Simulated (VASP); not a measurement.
# LiCu2P2 (P-4m2) in VASP: notebook

The runs below take LiCu2P2 through relaxation of cell and atoms, single point, with PBE.

Everything below comes from runs of VASP 6.6.1. Logs are shortened: lines on timing, memory, paths and dates and some standing lists are left out, and cuts for length are marked.

## Step 1: The cell of the first run

It takes space group P-4m2 (No. 115, tetragonal). The conventional cell has a = 3.864 Å, b = 3.864 Å, c = 5.842 Å, α = 90.00°, β = 90.00°, γ = 90.00°. Within 3.4 Å of Li (site symmetry -4m2) lie 4 P at 2.54 Å and 2 Cu at 2.92 Å. Within 3.1 Å of Cu (site symmetry -4m2) lie 4 P at 2.31 Å and 4 Cu at 2.73 Å. Cu (site symmetry -4m2) has 4 P at 2.31 Å and 4 Cu at 2.73 Å and 2 Li at 2.92 Å within 3.1 Å. Within 3.1 Å of P (site symmetry 2mm) lie 4 Cu at 2.31 Å and 2 Li at 2.54 Å.

## Step 2: Relaxation of cell and atoms, PBE

Contents of INCAR:

```
PREC     = Accurate       # precision mode
ENCUT    = 600            # plane-wave cutoff, eV
EDIFF    = 1E-6           # SCF threshold, eV
ISMEAR   = 0              # smearing method
SIGMA    = 0.1            # smearing width, eV
LREAL    = False          # projectors in reciprocal space
LASPH    = True           # aspherical terms in the spheres
NELM     = 100            # most SCF steps
ALGO     = Normal         # electronic algorithm
ISIF     = 3              # what is computed and relaxed
LWAVE    = False          # write WAVECAR
LCHARG   = False          # write CHGCAR
GGA      = PE             # functional
IBRION   = 2              # ionic algorithm
NSW      = 100            # ionic steps
EDIFFG   = -0.01          # ionic threshold
```

Contents of KPOINTS:

```
Automatic mesh
0
Gamma
  10 10 6
```

Contents of POSCAR:

```
LiCu2P2
1.0
    3.8643581750      0.0000000000      0.0000000000
    0.0000000000      3.8643581750      0.0000000000
    0.0000000000      0.0000000000      5.8422250677
Li Cu P
1 2 2
Direct
    0.5000000000      0.5000000000      0.5000000000
    0.0000000000      0.0000000000      0.0000000000
    0.5000000000      0.5000000000      0.0000000000
    0.0000000000      0.5000000000      0.2181405477
    0.5000000000      0.0000000000      0.7818594523
```

Potentials or basis: VASP PAW PBE potentials, release 64 (Li_sv, Cu, P).

Command:

```console
$ cat potpaw_PBE.64/Li_sv/POTCAR potpaw_PBE.64/Cu/POTCAR potpaw_PBE.64/P/POTCAR > POTCAR
$ mpirun -np 1 vasp_std > vasp.out
```

OUTCAR:

```text
PREC = Accurate
   ENCUT = 600
   EDIFF = 1E-6
   ISMEAR = 0
   LREAL = False
   LASPH = True
   NELM = 100
   ISIF = 3
   GGA = PE
   IBRION = 2
   NSW = 100
   EDIFFG = -0.01

 ion  position               nearest neighbor table
   1  0.500  0.500  0.500-   4 2.54   5 2.54   5 2.54   4 2.54
   2  0.000  0.000  0.000-   4 2.31   5 2.31   4 2.31   5 2.31   3 2.73   3 2.73   3 2.73   3 2.73

   3  0.500  0.500  0.000-   4 2.31   5 2.31   5 2.31   4 2.31   2 2.73   2 2.73   2 2.73   2 2.73

   4  0.000  0.500  0.218-   2 2.31   3 2.31   2 2.31   3 2.31   1 2.54   1 2.54
   5  0.500  0.000  0.782-   2 2.31   3 2.31   3 2.31   2 2.31   1 2.54   1 2.54

  LATTYP: Found a simple tetragonal cell.
 ALAT       =     3.8643581750
 C/A-ratio  =     1.5118228702

  Lattice vectors:

 A1 = (   3.8643581750,   0.0000000000,   0.0000000000)
 A2 = (   0.0000000000,   3.8643581750,   0.0000000000)
 A3 = (   0.0000000000,   0.0000000000,   5.8422250677)

Analysis of symmetry for initial positions (statically):
=====================================================================
 Subroutine PRICEL returns:
 Original cell was already a primitive cell.

 Routine SETGRP: Setting up the symmetry group for a
 simple tetragonal supercell.

 Subroutine GETGRP returns: Found  8 space group operations
 (whereof  8 operations were pure point group operations)
 out of a pool of 16 trial point group operations.

The static configuration has the point symmetry D_2d.

Analysis of symmetry for dynamics (positions and initial velocities):
=====================================================================
 Subroutine PRICEL returns:
 Original cell was already a primitive cell.

 Routine SETGRP: Setting up the symmetry group for a
 simple tetragonal supercell.

 Subroutine GETGRP returns: Found  8 space group operations
 (whereof  8 operations were pure point group operations)
 out of a pool of 16 trial point group operations.

The dynamic configuration has the point symmetry D_2d.

 Subroutine INISYM returns: Found  8 space group operations
 (whereof  8 operations are pure point group operations),
 and found     1 'primitive' translations

----------------------------------------------------------------------------------------

                                     Primitive cell

  volume of cell :      87.2435

  direct lattice vectors                    reciprocal lattice vectors
     3.864358175  0.000000000  0.000000000     0.258775185  0.000000000  0.000000000
     0.000000000  3.864358175  0.000000000     0.000000000  0.258775185  0.000000000
     0.000000000  0.000000000  5.842225068     0.000000000  0.000000000  0.171167661

  length of vectors
     3.864358175  3.864358175  5.842225068     0.258775185  0.258775185  0.171167661

  position of ions in fractional coordinates (direct lattice)
     0.500000000  0.500000000  0.500000000
     0.000000000  0.000000000  0.000000000
     0.500000000  0.500000000  0.000000000
     0.000000000  0.500000000  0.218140548
     0.500000000  0.000000000  0.781859452

  ion indices of the primitive-cell ions
   primitive index   ion index
                 1           1
                 2           2
                 3           3
                 4           4
                 5           5

----------------------------------------------------------------------------------------

 KPOINTS: Automatic mesh

Automatic generation of k-mesh.
 Grid dimensions read from file:
 generate k-points for:   10   10    6

 Generating k-lattice:

  Cartesian coordinates                     Fractional coordinates (reciprocal lattice)
     0.025877518  0.000000000  0.000000000     0.100000000  0.000000000  0.000000000
     0.000000000  0.025877518  0.000000000     0.000000000  0.100000000  0.000000000
     0.000000000  0.000000000  0.028527944     0.000000000  0.000000000  0.166666667

  Length of vectors
     0.025877518  0.025877518  0.028527944

  Shift w.r.t. Gamma in fractional coordinates (k-lattice)
     0.000000000  0.000000000  0.000000000

 Subroutine IBZKPT returns following result:
 ===========================================

 Found     84 irreducible k-points:

 Following reciprocal coordinates:
            Coordinates               Weight
  0.000000  0.000000  0.000000      1.000000
  0.100000  0.000000  0.000000      4.000000
  0.200000  0.000000  0.000000      4.000000
  0.300000  0.000000  0.000000      4.000000
  0.400000  0.000000  0.000000      4.000000
  0.500000  0.000000  0.000000      2.000000
[... 16 lines left out ...]
  0.100000  0.000000  0.166667      8.000000
  0.200000  0.000000  0.166667      8.000000
 [... further k-points ...]
   k-points           NKPTS =     84   k-points in BZ     NKDIM =     84   number of bands    NBANDS=     21
   number of dos      NEDOS =    301   number of ions     NIONS =      5
   total plane-waves  NPLWV =  49152
   dimension x,y,z NGX =    32 NGY =   32 NGZ =   48
   dimension x,y,z NGXF=    64 NGYF=   64 NGZF=   96
   ions per type =               1   2   2
   NGX,Y,Z   is equivalent  to a cutoff of  13.77, 13.77, 13.66 a.u.
   NGXF,Y,Z  is equivalent  to a cutoff of  27.53, 27.53, 27.32 a.u.
 SYSTEM =  unknown system
   PREC   = accura    normal or accurate (medium, high low for compatibility)
   ISTART =      0    job   : 0-new  1-cont  2-samecut
   ICHARG =      2    charge: 1-file 2-atom 10-const
   ISPIN  =      1    spin polarized calculation?
   LNONCOLLINEAR =      F non collinear calculations
   LSORBIT =      F    spin-orbit coupling
   LASPH  =      T    aspherical Exc in radial PAW
   ENCUT  =  600.0 eV  44.10 Ry    6.64 a.u.   7.72  7.72 11.67*2*pi/ulx,y,z
   NELM   =    100;   NELMIN=  2; NELMDL= -5     # of ELM steps
   EDIFF  = 0.1E-05   stopping-criterion for ELM
   LREAL  =      F    real-space projection
   EDIFFG = -.1E-01   stopping-criterion for IOM
   NSW    =    100    number of steps for IOM
   IBRION =      2    ionic relax: 0-MD 1-quasi-New 2-CG
   NFREE  =      1    steps in history (QN), initial steepest desc. (CG)
   ISIF   =      3    stress and relaxation
   ISYM   =      2    0-nonsym 1-usesym 2-fastsym
   POTIM  = 0.5000    time-step for ionic-motion
   TEBEG  =    0.0;   TEEND  =   0.0 temperature during run
   PSTRESS=    0.0 pullay stress
   NELECT =      35.0000    total number of electrons
   NUPDOWN=      -1.0000    fix difference up-down
   EMIN   =  10.00;   EMAX   =-10.00  energy-range for DOS
   EFERMI =   0.00;   METHOD = LEGACY
   ISMEAR =     0;   SIGMA  =   0.10  broadening in eV -4-tet -1-fermi 0-gaus
   EFERMI_NEDOS =   21; number of points for ismear=-14 and -15
   IALGO  =     38    algorithm
   IMIX   =      4    mixing-type and parameters
     AMIX     =   0.40;   BMIX     =  1.00
     AMIX_MAG =   1.60;   BMIX_MAG =  1.00
  volume/ion in A,a.u.               =      17.45       117.75
  Fermi-wavevector in a.u.,A,eV,Ry     =   1.207406  2.281666 19.834956  1.457828
  Thomas-Fermi vector in A             =   2.343044
   LORBIT       =      0    0 simple, 1 ext, 2 COOP (PROOUT), +10 PAW based schemes
   GGA     = PE    functional components
   LHFCALC =     F    Hartree Fock is set to
   AEXX    =    0.0000 exact exchange contribution
   IVDW    =     0    specifies the selected vdW correction
   LEPSILON=     F    determine dielectric tensor
   LRPA    =     F    only Hartree local field effects (RPA)
 conjugate gradient relaxation of ions
 non-spin polarized calculation
 Gauss-broadening in eV      SIGMA  =   0.10
  energy-cutoff  :      600.00
  volume of cell :       87.24
 maximum number of plane-waves:      2952
 NGX is ok and might be reduce to    32
   NGX = 15   NGY = 15   NGZ = 23

--------------------------------------- Ionic step        1  -------------------------------------------

 number of electron      34.9999980 magnetization

 Free energy of the ion-electron system (eV)
  ---------------------------------------------------
  ext. energy  EPLUGINS =         0.00000000
  ---------------------------------------------------
  free energy    TOTEN  =       -20.49459047 eV

  energy without entropy =      -20.47409456  energy(sigma->0) =      -20.48434252

------------------------ aborting loop because EDIFF is reached ----------------------------------------

  FORCE on cell =-STRESS in cart. coord.  units (eV):
  Direction    XX          YY          ZZ          XY          YZ          ZX
  --------------------------------------------------------------------------------------
  -------------------------------------------------------------------------------------
  Total        0.2229922      0.2229922     -0.0181398      0.0000000      0.0000000     -0.0000000
  in kB        4.0951252      4.0951252     -0.3331269      0.0000000      0.0000000     -0.0000000
  external PRESSURE =       2.6190412 kB  Pullay stress =       0.0000000 kB
[... 219 lines left out ...]
  energy  without entropy=      -20.4771414424  energy(sigma->0) =      -20.48683015

--------------------------------------- Ionic step        7  -------------------------------------------

 number of electron      34.9999981 magnetization

 Free energy of the ion-electron system (eV)
  ---------------------------------------------------
  ext. energy  EPLUGINS =         0.00000000
  ---------------------------------------------------
  free energy    TOTEN  =       -20.49658758 eV

  energy without entropy =      -20.47709690  energy(sigma->0) =      -20.48684224

 E-fermi :   4.0258     XC(G=0):  -9.5008

 val. band max:        4.0195657389   @ k =   0.3000   0.2000   0.1667
 cond. band min:       4.0433294992   @ k =   0.4000   0.2000   0.3333
 fundamental gap:      0.0237637603
 Fermi energy:         4.0257518851

 k-point     1 :       0.0000    0.0000    0.0000
  band No.  band energies     occupation
      1     -41.7102      2.00000
      2      -7.7615      2.00000
      3      -5.9238      2.00000
      4      -0.9590      2.00000
      5      -0.4544      2.00000
      6      -0.3497      2.00000
[... 550 lines left out ...]
      5      -0.4874      2.00000
      6      -0.3632      2.00000
[... 13 lines left out ...]
     20       7.4042      0.00000
     21       8.5778      0.00000

 [... further k-points ...]

------------------------ aborting loop because EDIFF is reached ----------------------------------------

  FORCE on cell =-STRESS in cart. coord.  units (eV):
  Direction    XX          YY          ZZ          XY          YZ          ZX
  --------------------------------------------------------------------------------------
  -------------------------------------------------------------------------------------
  Total        0.0079997      0.0079997     -0.0233845      0.0000000      0.0000000     -0.0000000
  in kB        0.1457370      0.1457370     -0.4260160      0.0000000      0.0000000     -0.0000000
  external PRESSURE =      -0.0448473 kB  Pullay stress =       0.0000000 kB
[... 20 lines left out ...]
  FREE ENERGIE OF THE ION-ELECTRON SYSTEM (eV)
  ---------------------------------------------------
  free  energy   TOTEN  =       -20.4965875830 eV

  energy  without entropy=      -20.4770968972  energy(sigma->0) =      -20.48684224

 reached required accuracy - stopping structural energy minimisation
```

Wall time 5.2 min (1 thread of Intel Xeon 6975P-C (Granite Rapids), shared host); peak memory 0.35 GiB.

What came out:

```
Free energy                           : -20.4966 eV
Relaxed volume                        : 17.59 Å³/atom
Relaxed cell                          : a = 3.892 Å, b = 3.892 Å, c = 5.806 Å, α = 90.00°, β = 90.00°, γ = 90.00°
Space group after relaxing (to 0.1 Å) : P-4m2 (No. 115)
Energy gained by relaxing             : 0.4 meV/atom
Ionic steps                           : 7
Pressure after relaxing               : 0.0 GPa
Largest force after relaxing          : 0.003 eV/Å
Band gap on the k mesh                : zero (an odd number of electrons rules out a gap without spin polarisation)
```

Forces in eV/Å, atoms in the order of the input:
```
Li   0.000  0.000  0.000
Cu   0.000  0.000  0.000
Cu   0.000  0.000  0.000
P    0.000  0.000  0.003
P    0.000  0.000 -0.003
```

The path:
```
step  energy change (eV)  largest force (eV/Å)  pressure (GPa)  volume (Å³)
   1              0.0000                0.0072            0.26        87.24
   2             -0.0007                0.0445            0.07        87.60
   3             -0.0008                0.0733           -0.17        87.89
   4             -0.0012                0.0640           -0.26        87.99
   5             -0.0017                0.0396           -0.31        88.21
   6             -0.0019                0.0258            0.17        87.81
   7             -0.0020                0.0033            0.00        87.95
```

Final structure:
```yaml
crystal:
  lattice:
    - [3.89184, 0.00000, 0.00000]
    - [0.00000, 3.89184, 0.00000]
    - [0.00000, 0.00000, 5.80633]
  atoms:
    - { symbol: Li, position: [0.50000, 0.50000, 0.50000] }
    - { symbol: Cu, position: [0.00000, 0.00000, 0.00000] }
    - { symbol: Cu, position: [0.50000, 0.50000, 0.00000] }
    - { symbol: P, position: [0.00000, 0.50000, 0.21619] }
    - { symbol: P, position: [0.50000, 0.00000, 0.78381] }
```

Caveat: the cutoff is under 1.25 times the usual one of these potentials, so pressure, stress and relaxed cells hold a basis-set (Pulay) error.

(Continued in part 2 of 2.)
